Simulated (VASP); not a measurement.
# Na2FeO2 (R-3m) in VASP: notebook

Runs on Na2FeO2. Level: PBE. Tasks: single point.

All numbers are computed with VASP 6.6.1; they aren't measurements. Logs are shortened: lines on timing, memory, paths and dates and some standing lists are left out, and cuts for length are marked.

### 1 The cell of the first run

It takes space group R-3m (No. 166, trigonal). The conventional cell has a = 4.801 Å, b = 4.801 Å, c = 10.831 Å, α = 90.00°, β = 90.00°, γ = 120.00°. Within 3.4 Å of Na (site symmetry 3m) lie 10 O at 2.45 to 3.32 Å and 3 Fe at 2.79 Å and 4 Na at 2.84 to 2.99 Å. Within 2.0 Å of Fe (site symmetry -3m) lie 2 O at 1.47 Å. O (site symmetry 3m) has 1 Fe at 1.47 Å within 2.0 Å.

The cell was generated, and may not be a known phase.

### 2 Single point, PBE, collinear spin, ferromagnetic start

Input file INCAR:

```
SYSTEM = Na2FeO2
  PREC = Accurate
  ENCUT = 600
  EDIFF = 1E-6
  ISMEAR = 0
  SIGMA = 0.1
  LREAL = .False.
  LASPH = .True.
  NELM = 200
  ALGO = Normal
  ISIF = 2
  LWAVE = .False.
  LCHARG = .False.
  ISPIN = 2
  MAGMOM = 0 0 4 0 0
  LORBIT = 11
  LMAXMIX = 4
  GGA = PE
  NBANDS = 29
  GGA_COMPAT = .False.
```

Input file KPOINTS:

```
regular mesh
0
Gamma
  6 6 6
  0 0 0
```

Input file POSCAR:

```
Na2FeO2
1.0
    2.4005998500      1.3859869700      3.6101875600
   -2.4005998500      1.3859869700      3.6101875600
    0.0000000000     -2.7719739400      3.6101875600
Na Fe O
2 1 2
Direct
    0.8620191600      0.8620191600      0.8620191600
    0.1379808400      0.1379808400      0.1379808400
    0.5000000000      0.5000000000      0.5000000000
    0.6355779100      0.6355779100      0.6355779100
    0.3644220900      0.3644220900      0.3644220900
```

Potentials or basis: VASP PAW PBE potentials, release 64 (Na_pv, Fe, O).

Command:

```sh
$ cat potpaw_PBE.64/Na_pv/POTCAR potpaw_PBE.64/Fe/POTCAR potpaw_PBE.64/O/POTCAR > POTCAR
$ mpirun -np 1 vasp_std > vasp.out
```

OUTCAR:

```text
SYSTEM = Na2FeO2
   PREC = Accurate
   ENCUT = 600
   EDIFF = 1E-6
   ISMEAR = 0
   LREAL = .False.
   LASPH = .True.
   NELM = 200
   ISIF = 2
   ISPIN = 2
   LORBIT = 11
   GGA = PE

 ion  position               nearest neighbor table
   1  0.862  0.862  0.862-   3 2.79   3 2.79   3 2.79
   2  0.138  0.138  0.138-   3 2.79   3 2.79   3 2.79
   3  0.500  0.500  0.500-   4 1.47   5 1.47   2 2.79   2 2.79   1 2.79   1 2.79   2 2.79   1 2.79

   4  0.636  0.636  0.636-   3 1.47
   5  0.364  0.364  0.364-   3 1.47

  LATTYP: Found a trigonal (rhomboedric) cell.
 ALAT       =     4.5516253953
 COS(alpha) =     0.4436648230

  Lattice vectors:

 A1 = (   2.4005998500,   1.3859869700,   3.6101875600)
 A2 = (  -2.4005998500,   1.3859869700,   3.6101875600)
 A3 = (   0.0000000000,  -2.7719739400,   3.6101875600)

Analysis of symmetry for initial positions (statically):
=====================================================================
 Subroutine PRICEL returns:
 Original cell was already a primitive cell.

 Routine SETGRP: Setting up the symmetry group for a
 trigonal (rhombohedral) supercell.

 Subroutine GETGRP returns: Found 12 space group operations
 (whereof 12 operations were pure point group operations)
 out of a pool of 12 trial point group operations.

The static configuration has the point symmetry D_3d.

Analysis of symmetry for dynamics (positions and initial velocities):
=====================================================================
 Subroutine PRICEL returns:
 Original cell was already a primitive cell.

 Routine SETGRP: Setting up the symmetry group for a
 trigonal (rhombohedral) supercell.

 Subroutine GETGRP returns: Found 12 space group operations
 (whereof 12 operations were pure point group operations)
 out of a pool of 12 trial point group operations.

The dynamic configuration has the point symmetry D_3d.

Analysis of structural, dynamic, and magnetic symmetry:
=====================================================================
 Subroutine PRICEL returns:
 Original cell was already a primitive cell.

 Routine SETGRP: Setting up the symmetry group for a
 trigonal (rhombohedral) supercell.

 Subroutine GETGRP returns: Found 12 space group operations
 (whereof 12 operations were pure point group operations)
 out of a pool of 12 trial point group operations.

The overall configuration has the point symmetry D_3d.

 Subroutine INISYM returns: Found 12 space group operations
 (whereof 12 operations are pure point group operations),
 and found     1 'primitive' translations

[... 125 lines left out ...]
   GGA     = PE    functional components
   LHFCALC =     F    Hartree Fock is set to
   AEXX    =    0.0000 exact exchange contribution
   IVDW    =     0    specifies the selected vdW correction
   LEPSILON=     F    determine dielectric tensor
   LRPA    =     F    only Hartree local field effects (RPA)
 spin polarized calculation
 Gauss-broadening in eV      SIGMA  =   0.10
  energy-cutoff  :      600.00
  volume of cell :       72.07
 maximum number of plane-waves:      2450
   NGX = 19   NGY = 19   NGZ = 19

 number of electron      34.0000015 magnetization       0.0000595

 number of electron      34.0000015 magnetization      -0.0000103

 Free energy of the ion-electron system (eV)
  ---------------------------------------------------
  ext. energy  EPLUGINS =         0.00000000
  ---------------------------------------------------
  free energy    TOTEN  =       -22.17052306 eV

  energy without entropy =      -22.17052306  energy(sigma->0) =      -22.17052306

 E-fermi :   2.6526     XC(G=0):  -9.2548

 val. band max:        2.1363330248   @ k =   0.5000   0.5000  -0.0000
 cond. band min:       3.5395213364   @ k =  -0.1667   0.5000   0.1667
 fundamental gap:      1.4031883116
 Fermi energy:         2.6525654007

 spin component 1

 k-point     1 :       0.0000    0.0000    0.0000
  band No.  band energies     occupation
      1     -22.0146      1.00000
      2     -22.0146      1.00000
      3     -21.9637      1.00000
      4     -21.9122      1.00000
      5     -21.8818      1.00000
      6     -21.8818      1.00000
[... 757 lines left out ...]
     28      15.9334      0.00000
     29      16.8093      0.00000

 [... further k-points ...]

 spin component 2

 k-point     1 :       0.0000    0.0000    0.0000
  band No.  band energies     occupation
      1     -22.0146      1.00000
      2     -22.0146      1.00000
      3     -21.9637      1.00000
      4     -21.9122      1.00000
      5     -21.8817      1.00000
      6     -21.8817      1.00000
[... 757 lines left out ...]
     28      15.9334      0.00000
     29      16.8093      0.00000

 [... further k-points ...]
[... 5 lines left out ...]
  --------------------------------------------------------------------------------------
  -------------------------------------------------------------------------------------
  Total        3.3387057      3.3387057     33.0362182      0.0000000      0.0000000      0.0000000
  in kB       74.2213390     74.2213390    734.4140401      0.0000000      0.0000000      0.0000000
  external PRESSURE =     294.2855727 kB  Pullay stress =       0.0000000 kB

 VOLUME and BASIS-vectors are now :
 -----------------------------------------------------------------------------
  energy-cutoff  :      600.00
  volume of cell :       72.07
      direct lattice vectors                 reciprocal lattice vectors
     2.400599850  1.385986970  3.610187560     0.208281276  0.120251251  0.092331306
    -2.400599850  1.385986970  3.610187560    -0.208281276  0.120251251  0.092331306
     0.000000000 -2.771973940  3.610187560     0.000000000 -0.240502502  0.092331306

 POSITION                                       TOTAL-FORCE (eV/Angst)
 -----------------------------------------------------------------------------------
      0.00000      0.00000      9.33615         0.000000      0.000000     -0.100293
      0.00000      0.00000      1.49441         0.000000      0.000000      0.100293
      0.00000      0.00000      5.41528         0.000000      0.000000      0.000000
      0.00000      0.00000      6.88367         0.000000      0.000000     11.030368
      0.00000      0.00000      3.94690         0.000000      0.000000    -11.030368
 -----------------------------------------------------------------------------------
    total drift:                               -0.000000      0.000000      0.000000

  FREE ENERGIE OF THE ION-ELECTRON SYSTEM (eV)
  ---------------------------------------------------
  free  energy   TOTEN  =       -22.1705230595 eV

  energy  without entropy=      -22.1705230595  energy(sigma->0) =      -22.17052306

 total charge

# of ion       s       p       d       tot
------------------------------------------
    1        0.083   5.990   0.000   6.073
    2        0.083   5.990   0.000   6.073
    3        0.825   1.168   6.916   8.909
    4        1.602   3.431   0.000   5.033
    5        1.602   3.431   0.000   5.033
--------------------------------------------------
tot          4.196  20.010   6.916  31.121

 magnetization (x)

# of ion       s       p       d       tot
------------------------------------------
    1       -0.000  -0.000   0.000  -0.000
    2       -0.000  -0.000   0.000  -0.000
    3       -0.000  -0.000   0.000  -0.000
    4       -0.000  -0.000   0.000  -0.000
    5       -0.000  -0.000   0.000  -0.000
--------------------------------------------------
tot         -0.000  -0.000   0.000  -0.000
```

stdout:

```text
POSCAR found type information on POSCAR NaFeO
 POSCAR found :  3 types and       5 ions
 scaLAPACK will be used
 LDA part: xc-table for (Slater+PW92), standard interpolation
 POSCAR, INCAR and KPOINTS ok, starting setup
 FFT: planning ... GRIDC
 FFT: planning ... GRID_SOFT
 FFT: planning ... GRID
 WAVECAR not read
 entering main loop
```

Wall time 2.2 min (1 thread of Oxide Virtual Turin-like, shared host); peak memory 0.28 GiB.

What came out:

| Quantity | Value |
| --- | --- |
| Free energy | -22.1705 eV |
| Pressure | 29.4 GPa |
| Largest force | 11.030 eV/Å |
| Band gap on the k mesh | 1.40 eV (least direct gap 1.42 eV) |
| Net moment | 0.00 μB per cell |
| Valence electrons inside the program's atomic spheres | Na 6.07; Fe 8.91; O 5.03 |

Forces on the atoms (eV/Å):
```
Na    0.000   0.000  -0.100
Na    0.000   0.000   0.100
Fe    0.000   0.000   0.000
O     0.000   0.000  11.030
O     0.000   0.000 -11.030
```

Levels at points of the mesh, in eV from the valence-band top:
Spin up:
```tsv
k point	band 14	band 15	band 16	band 17	band 18	band 19	band 20	band 21
(0.00, 0.00, 0.00)	-3.07	-1.40	-0.16	-0.16	1.52	1.52	3.62	6.72
(0.50, 0.00, 0.00)	-2.85	-0.62	-0.14	-0.03	1.41	1.90	2.63	5.21
(0.50, 0.50, 0.00)	-2.62	-1.18	-0.11	0.00	1.44	2.02	3.00	4.64
(0.50, 0.50, 0.50)	-2.80	-2.15	-0.21	-0.21	1.88	1.88	3.62	7.01
```
Spin down:
```
           k point  band 13  band 14  band 15  band 16  band 17  band 18  band 19  band 20  band 21  band 22
(0.00, 0.00, 0.00)    -3.23    -3.07    -1.40    -0.16    -0.16     1.52     1.52     3.62     6.72     6.72
(0.50, 0.00, 0.00)    -2.96    -2.85    -0.62    -0.14    -0.03     1.41     1.90     2.63     5.21     5.55
(0.50, 0.50, 0.00)    -3.81    -2.62    -1.18    -0.11     0.00     1.44     2.02     3.00     4.64     5.82
(0.50, 0.50, 0.50)    -4.31    -2.80    -2.15    -0.21    -0.21     1.88     1.88     3.62     7.01     7.11
```

Caveat: the stress differs along the axes, from 7 to 73 GPa; the moments typed at the start vanished in this run; forces of over 1 eV/Å act on the atoms, so gaps and moduli don't describe the material at rest.

### 3 Single point, PBE, collinear spin, ferromagnetic start

This run uses another cell than the first one, of 18.28 Å³/atom.

Input file INCAR:

```
PREC = Accurate
ENCUT = 600
EDIFF = 1E-6
ISMEAR = 0
SIGMA = 0.1
LREAL = False
LASPH = True
NELM = 200
ALGO = Normal
ISIF = 2
LWAVE = False
LCHARG = False
ISPIN = 2
MAGMOM = 0 0 4 0 0
LORBIT = 11
LMAXMIX = 4
GGA = PE
NBANDS = 29
GGA_COMPAT = False
```

Input file KPOINTS:

```
regular mesh
0
Gamma
  6 6 6
```

Input file POSCAR:

```
Na2FeO2
1.0
    2.1612568149      1.2478022039      5.6492733591
   -2.1612568149      1.2478022039      5.6492733591
    0.0000000000     -2.4956044077      5.6492733591
Na Fe O
2 1 2
Direct
    0.7358886562      0.7358886562      0.7358886562
    0.2641113438      0.2641113438      0.2641113438
    0.5000000000      0.5000000000      0.5000000000
    0.5972273059      0.5972273059      0.5972273059
    0.4027726941      0.4027726941      0.4027726941
```

Potentials or basis: VASP PAW PBE potentials, release 64 (Na_pv, Fe, O).

Command:

```sh
$ cat potpaw_PBE.64/Na_pv/POTCAR potpaw_PBE.64/Fe/POTCAR potpaw_PBE.64/O/POTCAR > POTCAR
$ mpirun -np 1 vasp_std > vasp.out
```

Run time: 8.2 min. Hardware: 1 thread of Oxide Virtual Turin-like, shared host; peak memory 0.49 GiB.

It converged, with:

* Free energy: -25.6908 eV
* Pressure: 5.9 GPa
* Largest force: 3.071 eV/Å
* Net moment: 3.41 μB per cell
* Site moments: Na -0.00; Fe +2.89; O +0.15 μB
* Valence electrons inside the program's atomic spheres: Na 6.04; Fe 7.55; O 4.99

Forces in eV/Å, atoms in the order of the input:
```
Na   0.000  0.000 -0.676
Na   0.000  0.000  0.676
Fe   0.000  0.000  0.000
O    0.000  0.000  3.071
O    0.000  0.000 -3.071
```

Stress tensor (GPa, compression positive):
```
-1.53  0.00  0.00
 0.00 -1.53  0.00
 0.00  0.00 20.76
```

Levels at points of the mesh, in eV from the Fermi level:
Spin up:
```csv
k point,band 16,band 17,band 18,band 19,band 20,band 21,band 22,band 23
"(0.00, 0.00, 0.00)",-2.50,-2.18,-0.15,-0.15,2.71,6.00,7.12,8.60
"(0.50, 0.00, 0.00)",-2.28,-1.10,-0.23,-0.13,2.60,4.80,6.25,6.53
"(0.50, 0.50, 0.00)",-2.44,-1.14,-0.37,0.06,2.62,4.97,6.49,7.14
"(0.50, 0.50, 0.50)",-2.74,-2.60,0.02,0.02,3.70,4.31,8.48,8.48
```
Spin down:
| k point | band 11 | band 12 | band 13 | band 14 | band 15 | band 16 | band 17 | band 18 | band 19 | band 20 |
| --- | --- | --- | --- | --- | --- | --- | --- | --- | --- | --- |
| (0.00, 0.00, 0.00) | -3.45 | -2.19 | -2.19 | -2.01 | -1.73 | 0.00 | 0.00 | 2.03 | 2.03 | 3.62 |
| (0.50, 0.00, 0.00) | -3.53 | -3.18 | -2.21 | -2.10 | -0.41 | 0.24 | 0.56 | 1.96 | 2.07 | 2.75 |
| (0.50, 0.50, 0.00) | -3.35 | -3.01 | -2.52 | -2.25 | -0.46 | 0.24 | 0.55 | 1.84 | 2.21 | 2.77 |
| (0.50, 0.50, 0.50) | -3.35 | -2.68 | -2.36 | -2.36 | -1.78 | 0.00 | 0.00 | 2.17 | 2.17 | 3.76 |

Caveat: the stress differs along the axes, from -2 to 21 GPa; a cell with one magnetic atom can't hold antiferromagnetic order, which such compounds often take; forces of over 1 eV/Å act on the atoms, so gaps and moduli don't describe the material at rest. With open d or f shells a metallic result of PBE can be an artefact of self-interaction; +U or a hybrid may open a gap.

(Part 1 of 2 ends here.)
